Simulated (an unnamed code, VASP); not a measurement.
**W2SNO (W2NOS MXene bilayer, like faces together) in two plane-wave programs**

One calculation is typed for both programs; each brings its own data sets. How far apart do they land? Of the first pair: The structure shown is the start of the unnamed-code relaxation below; VASP solves that cell, so the two are compared at the walk's first step.

Main program and level: unnamed code; plane waves, with VASP 6.6.1 beside it; PBE with D4.

## Step 1: The starting structure

The cell holds 10 atoms: 2 S, 4 W, 2 N and 2 O. Cell: a = 3.054 Å, b = 3.054 Å, c = 58.234 Å, α = 90.0°, β = 90.0°, γ = 120.0°. Vacuum lies along c.

## Step 2: unnamed code: relaxation, PBE with D4

The unnamed code runs on its default PAW (the set named soft_2) files.

The two programs are compared at the cell with which this relaxation starts, whose forces are those of its first step.

Contents of input.yaml:

```yaml
crystal:
  lattice:
    - [3.053908, 0.0, 0.0]
    - [-1.526954, 2.6447619088, 0.0]
    - [0.0, 0.0, 58.2342227449]
  atoms:
    - { symbol: S, position: [0.3333333333, 0.6666666667, 0.3829363379] }
    - { symbol: W, position: [0.6666666667, 0.3333333333, 0.4135646185], spin: 1.0 }
    - { symbol: "N", position: [0.0, 0.0, 0.4342567593] }
    - { symbol: W, position: [0.3333333333, 0.6666666667, 0.4549489], spin: 1.0 }
    - { symbol: O, position: [0.6666666667, 0.3333333333, 0.475100552] }
    - { symbol: S, position: [0.6666666667, 0.3333333333, 0.6170636621] }
    - { symbol: W, position: [0.0, 0.0, 0.5864353815], spin: 1.0 }
    - { symbol: "N", position: [0.3333333333, 0.6666666667, 0.5657432407] }
    - { symbol: W, position: [0.6666666667, 0.3333333333, 0.5450511], spin: 1.0 }
    - { symbol: O, position: [0.0, 0.0, 0.524899448] }
  periodic: [true, true, false]
magnetization:
  spin_polarized: true
kpoints:
  mp_grid: { grid: [12, 12, 1] }
hamiltonian:
  xc: pbe
  dispersion: d4
scf:
  occupations: { method: fermi_dirac, width: 0.05 }
  convergence: { dr2_threshold: 1.0e-09 }
relax:
  f_tol: 0.004
  max_steps: 90
  cell: {}
output:
  write_potential: true
  write_density: true
  volumetric_format: npy
```

On the command line:

```bash
$ dft run input.yaml --threads 4 --pin off --max-ram 12288MiB --backend cpu --events-out ev --progress --plain --runs-dir out
```

Numbers of over 12 decimals in the logs are rounded to 6 here.

What it wrote:

```text
Warning: relax.cell: scf.convergence.dr2_threshold = 1e-9 eV is looser than the 1.79026512398e-10 eV advised for a relaxation that steers and ends on the stress (1e-10 eV for each atom of the cell: 10, times the square of relax.cell.stress_2d_tol = 0.05 N/m over 23.6 Å (the atoms' height at the walk's start and 5 Å past either face), 2.116e-2 GPa, over a crystal's default 0.05). What an SCF threshold leaves in a stress goes as its square root, and in the free energy as the threshold itself, and one threshold admits the most on a small cell: [figures from the program's tests cut] Set scf.convergence.dr2_threshold to 1.79026512398e-10 eV or tighter. [rest of the remark cut]
Engine: dft, x86_64-unknown-linux-gnu
Pseudopotentials: kind: paw
Pseudopotential: S, paw, valence charge 6, recommended cutoff 420 eV (normal), S.paw
Pseudopotential: W, paw, valence charge 14, recommended cutoff 420 eV (normal), W.paw
Pseudopotential: N, paw, valence charge 5, recommended cutoff 420 eV (normal), N.paw
Pseudopotential: O, paw, valence charge 6, recommended cutoff 420 eV (normal), O.paw
Functional definition: PBE
  parameter kappa = 0.804
  parameter beta = 0.066725
  exchange = pbe_x(kappa = kappa, mu = beta*pi^2/3)
  correlation = pbe_c(beta = beta)
Crystal: 10 atoms, lattice volume = 470.350 Å³
Basis set: ecut = 420 eV, 9135 PW (Γ), exchange–correlation on 48×48×800 points (8 copies of the dense FFT grid, shifted against one another)
Bands: 57, of which v1, the nominal top of the filled ones, is band 45 counted from 1 (44 counted from 0)
Symmetry: 6 space group operations
Space group: P3m1 (ITA 156), of the structure as read, at distance tolerance 7.8e-5 Å
Magnetic group: BNS 156.49 (UNI 1279), of the structure as read, at distance tolerance 7.8e-5 Å
k-points: 19 of 144 (time reversal used)
Non-local potential: S, projectors of the file, l = 0: 2, l = 1: 2, l = 2: 2
Non-local potential: W, projectors of the file, l = 0: 3, l = 1: 2, l = 2: 2, l = 3: 1
Non-local potential: N, projectors of the file, l = 0: 2, l = 1: 2, l = 2: 1
Non-local potential: O, projectors of the file, l = 0: 2, l = 1: 2, l = 2: 1
PAW form: soft (Blöchl's): semilocal exchange-correlation on the pseudo side does not see the compensation charge
PAW one-centre angular grid: S, 110 points (default); XC on 64 Gauss nodes
PAW one-centre angular grid: W, 590 points (default); XC on 64 Gauss nodes
PAW one-centre angular grid: N, 110 points (default); XC on 64 Gauss nodes
PAW one-centre angular grid: O, 110 points (default); XC on 64 Gauss nodes
Initial density: superposition of atomic densities (neutral atoms: chi_scale 0, normalization atom)
Starting moments: Σ|m| = 4 μB on 4 of 10 sites
Initial wavefunctions: pseudopotential atomic-orbital guess
Functional: x = pbe(κ = 0.804, μ = 0.219515), c = pbe(β = 0.066725)
SCF iter   1: F=—  HF=-45254.692780 eV  |F-HF|=—  |Δ(HF+E_count)|=         —  Δρ=3.61e-2 (↑3.61e-2 ↓3.15e-2)  dr2=2.60e1  dr2_m=1.88e-1  M=2.038 μB ∫|m|=2.303 μB  β_m=0.30  ethr=3.10e-3  ⟨swp⟩=14.5  Hψ=15547  notcnv=0  defer=3
Mixer restart at iter 1: flushing history
preconditioner: auto → LDOS  [metal: Δε(μ)=0.006 eV  Ē_g=10.333 eV  σ=0.050 eV  W_gap=0.03  n_scr=38 (ndim 8)  ℏωp=13.0 eV  f_vac=0.703  D(μ)=5.89/eV (n_scr^D=26)]
spin=Collinear: LDOS preconditioning applied to the charge; magnetization (m = ρ↑ − ρ↓) channel mixes plain (no charge-response kernel on spin).
SCF iter   2: F=—  HF=-45251.369389 eV  |F-HF|=—  |Δ(HF+E_count)|=    3.32e0  Δρ=2.39e-2 (↑2.39e-2 ↓2.03e-2)  dr2=1.18e1  dr2_m=1.12e-1  M=1.841 μB ∫|m|=2.103 μB  β_m=0.55  ethr=3.10e-3  ⟨swp⟩=3.1  Hψ=4575  notcnv=0  defer=92
SCF iter   3: F=—  HF=-45249.053622 eV  |F-HF|=—  |Δ(HF+E_count)|=    2.32e0  Δρ=4.89e-3 (↑4.89e-3 ↓4.22e-3)  dr2=3.84e-1  dr2_m=1.90e-2  M=1.307 μB ∫|m|=1.498 μB  β_m=0.62  ethr=3.10e-3  ⟨swp⟩=5.2  Hψ=6279  notcnv=0  defer=93
SCF iter   4: F=—  HF=-45249.083088 eV  |F-HF|=—  |Δ(HF+E_count)|=   2.95e-2  Δρ=1.79e-3 (↑1.79e-3 ↓1.53e-3)  dr2=1.51e-2  dr2_m=8.18e-3  M=1.072 μB ∫|m|=1.206 μB  β_m=0.70  ethr=4.27e-4  ⟨swp⟩=3.8  Hψ=5038  notcnv=0  defer=84
SCF iter   5: F=—  HF=-45249.141628 eV  |F-HF|=—  |Δ(HF+E_count)|=         —  Δρ=2.33e-3 (↑2.33e-3 ↓2.28e-3)  dr2=1.48e-3  dr2_m=2.25e-2  M=0.548 μB ∫|m|=0.623 μB  β_m=0.70  ethr=1.67e-5  ⟨swp⟩=3.6  Hψ=5505  notcnv=0  defer=84
[...]
basis re-selected at this cell: Δ(F+E_penalty+E_count) = +4.473e-4 eV, ΔP = -0.007 N/m vs the last step (what re-selecting the basis moved, of the pressure what is left beyond the Pulay correction that the steps carried, after the strain that the cell walked since its last selection, with what the two solves' SCF thresholds leave and, on support functions, any second-order correction that the steps lacked; it is no m [...]
WARN: The output density's exchange-correlation potential varies sharply where the density is thin. Do not read a vacuum level from v_tot or v_xc, or from such a field of the output density. On a cell that repeats whose density bears no net charge and no dipole along the vacuum's axis use v_es (v_loc + v_h of the components); under efield.dipole_correction with no amplitude use v_es + v_field, which holds any externa [...]
SCF converged after 4 iterations
Magnetization: -0.0000 μB (45.0000 up, 45.0000 down)
Absolute magnetization: 0.0000 μB (∫|ρ↑−ρ↓|, with the PAW one-centre terms)
Spin contamination: 0.0000 ħ² per cell (⟨S²⟩ above its minimum at these occupations)
Per-site moments (μB) at R_I (Å): [(9.459115443894176e-9, 0.980261), (-1.1164922632033237e-7, 0.942311), (1.422721870967324e-7, 0.887907), (-6.658126680662861e-8, 0.852079), (2.4026345897681997e-8, 0.852079), (9.884172189296526e-9, 0.980272), (-1.1501688315631374e-7, 0.942204), (1.408108895795513e-7, 0.887861), (-6.956554774553298e-8, 0.852001), (2.5188533460567556e-8, 0.852001)]
Free energy (F): -45250.256365 eV
Harris-Foulkes:  -45250.256365 eV  (|F-HF|=2.35e-9)
Internal energy: -45250.224001 eV  (E = F + TS)
E sigma→0 (E₀):  -45250.240183 eV
Entropy (-TS):   -0.032364 eV (-3.236 meV/atom)
Fermi energy:    -4.920842 eV
--- Per-component energies (eV) ---
  E_band       = -2402.668775
  E_kinetic    = 2638.258732
  E_local      = -947517.533389  (includes V_loc(G=0)·N_el)
  E_nonlocal   = 246.445960
  E_hartree    = 472161.986284
  E_xc         = -1532.095466
  E_vxc        = -1474.583162  (∫ρ·V_xc dr)
  E_paw        = -36020.786268  (= ΣΔE_a)
  E_vpaw       = -619.231030  (= ΣTr[D̂ρ^β])
  E_aug_tail   = 0.004881  (compensation charges beyond the density's cutoff)
  E_ewald      = 464777.304186
  E_disp       = -3.808921  (pairwise vdW)
  E_smearing   = -0.032364  (= −TS)
  E_closure    = -0.000000  (closes the sum)
  Σ components = -45250.256365   (vs F -45250.256365, Δ=0.00e0)
--- Forces (eV/Å), atoms counted from 1 ---
  atom   1  S      0.00000000    -0.00000000    -0.00032508
  atom   2  W      0.00000000     0.00000000     0.00030256
  atom   3  N      0.00000000     0.00000000     0.00002517
  atom   4  W      0.00000000    -0.00000000    -0.00012305
  atom   5  O      0.00000000    -0.00000000    -0.00019487
  atom   6  S     -0.00000000    -0.00000000     0.00031815
  atom   7  W      0.00000000     0.00000000    -0.00030768
  atom   8  N     -0.00000000     0.00000000    -0.00002594
  atom   9  W      0.00000000    -0.00000000     0.00011685
  atom  10  O      0.00000000    -0.00000000     0.00021405
  max |Σ_I F_I| component: 1.60e-7 eV/Å
--- 2D stress c σ (N/m, compression-positive) ---
       -0.005152      -0.000000      -0.000000
       -0.000000      -0.005152      -0.000000
       -0.000000      -0.000000      -0.000000
  P = ½ c Tr σ = -0.0052 N/m
--- Band table (eV; the first three rows and the last of 38) ---
  k-point 0 ↑: bands = [... 41 lower, -6.6178, -5.5043, -5.5043, -5.5006, -5.5006, -4.7543, -4.7543, -4.7504, ... 8 higher]
  k-point 1 ↑: bands = [... 41 lower, -6.7596, -5.5012, -5.4924, -5.2309, -5.2185, -4.9303, -4.8888, -4.6830, ... 8 higher]
  k-point 2 ↑: bands = [... 41 lower, -6.8736, -5.7908, -5.6548, -5.1672, -5.1547, -5.0442, -5.0300, -4.1728, ... 8 higher]
  k-point 18 ↓: bands = [... 41 lower, -5.3180, -4.8940, -4.8938, -4.0721, -4.0656, -4.0381, -4.0090, -3.9070, ... 8 higher]
  the weakly bound empty levels are not read free of the cell's end (no_gap_told)
--- Relaxed structure (11 steps of the walk, 11 accepted, 2 SCFs on fresh bases) ---
  F+E_penalty+E_count = -45250.25636496 eV   max|allowed force component| = 3.251e-4 eV/Å   (the final SCF, on the basis selected at the relaxed cell)
  cell:  # Å, volume = 431.2409 Å³
    - [2.924189, 0, 0]
    - [-1.462095, 2.532422, 0]
    - [0, 0, 58.2342227449]
  atoms:
    - { symbol: S, position: [0.333333, 0.666667, 0.380290] }
    - { symbol: W, position: [0.666667, 0.333333, 0.409008] }
    - { symbol: N, position: [-1.6932886310576034e-17, -2.220446049258558e-17, 0.435434] }
    - { symbol: W, position: [0.333333, 0.666667, 0.458363] }
    - { symbol: O, position: [0.666667, 0.333333, 0.478802] }
    - { symbol: S, position: [0.666667, 0.333333, 0.619705] }
    - { symbol: W, position: [-1.455274780630417e-17, -2.2204460492583984e-17, 0.590985] }
    - { symbol: N, position: [0.333333, 0.666667, 0.564566] }
    - { symbol: W, position: [0.666667, 0.333333, 0.541640] }
    - { symbol: O, position: [-2.0369102018595925e-17, -2.220446049258317e-17, 0.521207] }
```

Wall time 5.3 min (4 threads of Intel Xeon Platinum 8375C at 2.90GHz (Ice Lake), shared host); peak memory 1.5 GiB.

Reading the cycles: dr2 is the Hartree energy of the density residual (eV), the measure of convergence; HF is the Harris–Foulkes estimate of the energy, which meets the free energy F at convergence.

(Continued in part 2 of 3.)

[Lines on the potential files, build, host, timing and source positions are cut from VASP's logs without a mark.]

[Logs are printed without paths, hosts, clocks, repeated set-up lines and the standing remarks that a program may print on its own settings, such as how far it seeks lower states.]

[Hosts, paths, dates, database ids (printed as entryN), source tags and the programs' standing remarks are cut or masked in the printed files.]

[VASP runs that did not converge can be left out without a line of their own.]
